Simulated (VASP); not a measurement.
VASP input:

**INCAR**
```
SYSTEM = CsBr
PREC = Accurate
ENCUT = 400
EDIFF = 1E-6
NELM = 100
ALGO = Normal
LREAL = .FALSE.
LASPH = .TRUE.
ISMEAR = 0
SIGMA = 0.05
GGA = PE
LMAXMIX = 4
LWAVE = .FALSE.
LCHARG = .FALSE.
ISIF = 2
NBANDS = 7
```

KPOINTS:
```
Automatic mesh
0
Gamma
5 5 5
0 0 0
```

File POSCAR:
```
CsBr
1
    4.2900000000     0.0000000000     0.0000000000
    0.0000000000     4.2900000000     0.0000000000
    0.0000000000     0.0000000000     4.2900000000
Cs Br
1 1
Direct
  0.0000000000   0.0000000000   0.0000000000
  0.5000000000   0.5000000000   0.5000000000
```

POTCAR, in this order: Cs_sv Br (PBE.64 set). Program: vasp_std.

Output

standard output:
```
 POSCAR found type information on POSCAR CsBr
 POSCAR found :  2 types and       2 ions
 Reading from existing POTCAR
 Reading from existing POTCAR
 LDA part: xc-table for (Slater+PW92), standard interpolation

 -----------------------------------------------------------------------------
|                                                                             |
|     EEEEEEE  RRRRRR   RRRRRR   OOOOOOO  RRRRRR      ###     ###     ###     |
|     E        R     R  R     R  O     O  R     R     ###     ###     ###     |
|     E        R     R  R     R  O     O  R     R     ###     ###     ###     |
|     EEEEE    RRRRRR   RRRRRR   O     O  RRRRRR       #       #       #      |
|     E        R   R    R   R    O     O  R   R                               |
|     E        R    R   R    R   O     O  R    R      ###     ###     ###     |
|     EEEEEEE  R     R  R     R  OOOOOOO  R     R     ###     ###     ###     |
|                                                                             |
|     The number of bands is not sufficient to hold all electrons. I am       |
|     sorry, but this calculation does not make sense. If you want to         |
|     calculate only selected states, you need to set either EFERMI or        |
|     EREF. EREF specifies around which energy states are supposed to be      |
|     calculated.                                                             |
|     I found NBANDS = 7, NELECT = 16.                                        |
|                                                                             |
|       ---->  I REFUSE TO CONTINUE WITH THIS SICK JOB ... BYE!!! <----       |
|                                                                             |
 -----------------------------------------------------------------------------
```

Task: From input and log, find the fault in this run and mend it.

Result: The cause: NBANDS is too small to hold all electrons. VASP stops with an error: The number of bands is not sufficient to hold all electrons. I am sorry, but this calculation does not make sense. If you want to calculate only selected states, you need to set either EFERMI or EREF. EREF specifies around which energy states are supposed to be calculated. I found NBANDS = 7, NELECT = 16. ----> I REFUSE TO CONTINUE WITH THIS SICK JOB ... BYE!!! <---- To mend it, remove NBANDS.

The mended run (PBE GGA, plane waves, VASP's PBE PAW potentials (set 64)) converges, and its OSZICAR ends with
```
   1 F= -.60054992E+01 E0= -.60054992E+01  d E =-.180424E-17
```

The compound is CsBr in the CsCl type structure. The cell was not relaxed at this level.
